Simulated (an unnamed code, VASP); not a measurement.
# Zr2CO2: VASP beside the unnamed code, part 3 of 3

Wanted: the spread between two codes on one cell, functional and k mesh. The structure shown is the start of the unnamed-code relaxation below; VASP solves that cell, so the two are compared at the walk's first step.

VASP 6.6.1 and the unnamed code.

So far. Step 4 (Comparison): The forces differ by 12 meV/Å r.m.s., which is 1.2 % of the r.m.s. force of 0.976 eV/Å (both taken over all components). Where the cell holds vacuum, a pressure given here is an average over it and none of the material. Step 7 (Side by side): The forces differ by 12 meV/Å r.m.s., which is 1.2 % of the r.m.s. force of 0.984 eV/Å (both taken over all components). Where the cell holds vacuum, a pressure given here is an average over it and none of the material.

## (8) the unnamed code: relaxation, LDA

Level of this step: the unnamed code beside VASP: Kohn-Sham DFT, plane waves, LDA (unnamed code).

The two programs are compared at the cell with which this relaxation starts, whose forces are those of its first step.

The structure compared here is the start of the unnamed-code relaxation; VASP solves that cell, so the two are compared at the walk's first step.

Input file input.yaml:

```yaml
crystal:
  lattice:
    - [3.31, 0.0, 0.0]
    - [-1.655, 2.8665440865, 0.0]
    - [0.0, 0.0, 50.6]
  atoms:
    - { symbol: C, position: [0.0, 0.0, 0.4288537549] }
    - { symbol: Zr, position: [0.3333333333, 0.6666666667, 0.4545454545] }
    - { symbol: Zr, position: [0.6666666667, 0.3333333333, 0.4031620553] }
    - { symbol: O, position: [0.6666666667, 0.3333333333, 0.4733201581] }
    - { symbol: O, position: [0.3333333333, 0.6666666667, 0.3843873518] }
    - { symbol: C, position: [0.0, 0.0, 0.5711462451] }
    - { symbol: Zr, position: [0.6666666667, 0.3333333333, 0.5968379447] }
    - { symbol: Zr, position: [0.3333333333, 0.6666666667, 0.5454545455] }
    - { symbol: O, position: [0.3333333333, 0.6666666667, 0.6156126482] }
    - { symbol: O, position: [0.6666666667, 0.3333333333, 0.5266798419] }
  periodic: [true, true, false]
kpoints:
  mp_grid: { grid: [9, 9, 1] }
hamiltonian:
  xc: lda
  pseudopotentials: { kind: paw, paw: { folder: soft_1 }, xc_functional: pbe }
scf:
  occupations: { method: fermi_dirac, width: 0.02 }
relax:
  f_tol: 0.01
  max_steps: 100
  cell: {}
```

On the command line:

```bash
$ dft run input.yaml --threads 8 --pin off --max-ram 17510MiB --backend cpu --events-out ev --progress --plain --runs-dir out
```

Numbers of over 12 decimals in the logs are rounded to 6 here.

Log:

```text
[...]
Crystal: 10 atoms, lattice volume = 480.106 Å³
Basis set: ecut = 420 eV, 9529 PW (Γ)
Bands: 50, of which v1, the nominal top of the filled ones, is band 40 counted from 1 (39 counted from 0)
Symmetry: 12 space group operations
[...]
k-points: 12 of 81 (time reversal used)
[...]
- { symbol: Zr, position: [0.666667, 0.333333, 0.395508] }
    - { symbol: O, position: [0.666667, 0.333333, 0.467849] }
    - { symbol: O, position: [0.333333, 0.666667, 0.377754] }
    - { symbol: C, position: [-1.714002845547168e-18, 0, 0.577206] }
    - { symbol: Zr, position: [0.666667, 0.333333, 0.604492] }
    - { symbol: Zr, position: [0.333333, 0.666667, 0.549920] }
    - { symbol: O, position: [0.333333, 0.666667, 0.622246] }
    - { symbol: O, position: [0.666667, 0.333333, 0.532151] }
[key lines of the parts left out:]
SCF converged after 7 iterations
Free energy (F): -19029.544243 eV
Fermi energy:    -5.092342 eV
P = ½ c Tr σ = 0.0030 N/m
```

The job ended after 39 s (8 threads of Arm Neoverse V2, shared host; peak memory 1.3 GiB).

## (9) VASP: single point, LDA, start cell, pair 3

The same cell, functional (in two slightly different forms), mesh and smearing now go to VASP, with its own data sets.

Input file INCAR:

```
SYSTEM = Zr2CO2
PREC = Accurate
ENCUT = 520
EDIFF = 1E-06
NELM = 120
ISMEAR = -1
SIGMA = 0.02
LREAL = .FALSE.
ALGO = Normal
GGA = PW92
NBANDS = 50
LASPH = .TRUE.
LORBIT = 11
LWAVE = .FALSE.
LCHARG = .FALSE.
ISIF = 2
LDIPOL = .TRUE.
IDIPOL = 3
DIPOL = 0.5 0.5 0.5
LVHAR = .TRUE.
GGA_COMPAT = .FALSE.
EFERMI = MIDGAP
NELMDL = -8
KPAR = 2
```

Input file POSCAR:

```
Zr2CO2
1.0
    3.3100000000      0.0000000000      0.0000000000
   -1.6550000000      2.8665440000      0.0000000000
    0.0000000000      0.0000000000     50.6000000000
C Zr O
2 4 4
Direct
    0.0000000000      0.0000000000      0.4288537549
    0.0000000000      0.0000000000      0.5711462451
    0.3333333333      0.6666666667      0.4545454545
    0.6666666667      0.3333333333      0.4031620553
    0.6666666667      0.3333333333      0.5968379447
    0.3333333333      0.6666666667      0.5454545455
    0.6666666667      0.3333333333      0.4733201581
    0.3333333333      0.6666666667      0.3843873518
    0.3333333333      0.6666666667      0.6156126482
    0.6666666667      0.3333333333      0.5266798419
```

Input file KPOINTS:

```
Automatic mesh
0
Gamma
9 9 1
0 0 0
```

Potentials, in the order of the species: C, Zr_sv and O (LDA family, release 64).

On the command line:

```bash
$ mpirun -np 2 vasp_std
```

Log:

```text
[... set-up lines as in an earlier step ...]
 entering main loop
       N       E                     dE             d eps       ncg     rms          rms(c)
DAV:   1     0.846578748456E+03    0.84658E+03   -0.38792E+04  1432   0.134E+03
DAV:   2    -0.171249141195E+02   -0.86370E+03   -0.84454E+03  1624   0.385E+02
DAV:   3    -0.113833395563E+03   -0.96708E+02   -0.95544E+02  1582   0.118E+02
DAV:   4    -0.121739529920E+03   -0.79061E+01   -0.78930E+01  2076   0.316E+01
[...]
DAV:  27    -0.102509371272E+03   -0.28361E-05   -0.99462E-08   838   0.639E-04    0.141E-04
DAV:  28    -0.102509372616E+03   -0.13437E-05   -0.29411E-08   762   0.470E-04    0.990E-05
DAV:  29    -0.102509373185E+03   -0.56867E-06   -0.11142E-08   762   0.303E-04
   1 F= -.10250937E+03 E0= -.10250937E+03  d E =-.137023E-11
```

From OUTCAR (step 9):

```text
  Total       -7.0215542     -7.0215538      5.6313453     -0.0000000      0.0000000      0.0000000
  in kB      -23.4318572    -23.4318558     18.7925457     -0.0000000      0.0000000      0.0000000
  external PRESSURE =      -9.3570558 kB  Pullay stress =       0.0000000 kB

 POSITION                                       TOTAL-FORCE (eV/Angst)
 -----------------------------------------------------------------------------------
      0.00000      0.00000     21.70000        -0.000000     -0.000000      0.007517
      0.00000      0.00000     28.90000        -0.000000     -0.000000     -0.007517
     -0.00000      1.91103     23.00000        -0.000000      0.000000      2.344750
      1.65500      0.95551     20.40000         0.000000     -0.000000     -2.478252
      1.65500      0.95551     30.20000        -0.000000     -0.000000      2.478252
     -0.00000      1.91103     27.60000        -0.000000      0.000000     -2.344750
      1.65500      0.95551     23.95000        -0.000000     -0.000000     -1.024379
     -0.00000      1.91103     19.45000         0.000000      0.000000      0.893147
     -0.00000      1.91103     31.15000         0.000000      0.000000     -0.893147
      1.65500      0.95551     26.65000        -0.000000     -0.000000      1.024379
 -----------------------------------------------------------------------------------
    total drift:                                0.000000     -0.000000      0.000000

  FREE ENERGIE OF THE ION-ELECTRON SYSTEM (eV)
  ---------------------------------------------------
  free  energy   TOTEN  =      -102.5093731847 eV

  energy  without entropy=     -102.5093731847  energy(sigma->0) =     -102.50937318

[... 2 parts as in an earlier step ...]

[... 1 further part left out ...]
[key lines of the parts left out:]
E-fermi :  -2.3334
```

## (10) Differences

Forces (eV/Å; atoms numbered as in POSCAR):

| atom | unnamed code x, y, z | VASP x, y, z |
| --- | --- | --- |
| C1 | 0.000, 0.000, 0.008 | 0.000, 0.000, 0.008 |
| C2 | 0.000, 0.000, -0.008 | 0.000, 0.000, -0.008 |
| Zr3 | 0.000, 0.000, 2.351 | 0.000, 0.000, 2.345 |
| Zr4 | 0.000, 0.000, -2.483 | 0.000, 0.000, -2.478 |
| Zr5 | 0.000, 0.000, 2.483 | 0.000, 0.000, 2.478 |
| Zr6 | 0.000, 0.000, -2.351 | 0.000, 0.000, -2.345 |
| O7 | 0.000, 0.000, -1.056 | 0.000, 0.000, -1.024 |
| O8 | 0.000, 0.000, 0.925 | 0.000, 0.000, 0.893 |
| O9 | 0.000, 0.000, -0.925 | 0.000, 0.000, -0.893 |
| O10 | 0.000, 0.000, 1.056 | 0.000, 0.000, 1.024 |

The forces differ by 12 meV/Å r.m.s., which is 1.2 % of the r.m.s. force of 0.948 eV/Å (both taken over all components). Where the cell holds vacuum, a pressure given here is an average over it and none of the material.

## (11) What came out

| Item | Value |
| --- | --- |
| r.m.s. force difference (single point, LDA, start cell, pair 1) | 1.2 % of the r.m.s. force |
| r.m.s. force difference (single point, LDA, start cell, pair 2) | 1.2 % of the r.m.s. force |
| r.m.s. force difference (single point, LDA, start cell, pair 3) | 1.2 % of the r.m.s. force |

In words: The r.m.s. force difference is 1.2 % of the r.m.s. force (single point, LDA, start cell, pair 3), within the 3 % picked in this series as the mark of a large difference. 3 further pairs of this series are not shown here. Such differences can come from data sets, numerical settings and the points named under the comparisons, not from the functional's error against experiment.

[Lines on the potential files, build, host, timing and source positions are cut from VASP's logs without a mark.]

[Logs are printed without paths, hosts, clocks, repeated set-up lines and the standing remarks that a program may print on its own settings, such as how far it seeks lower states.]

[Hosts, paths, dates, database ids (printed as entryN), source tags and the programs' standing remarks are cut or masked in the printed files.]

[VASP runs that did not converge can be left out without a line of their own.]
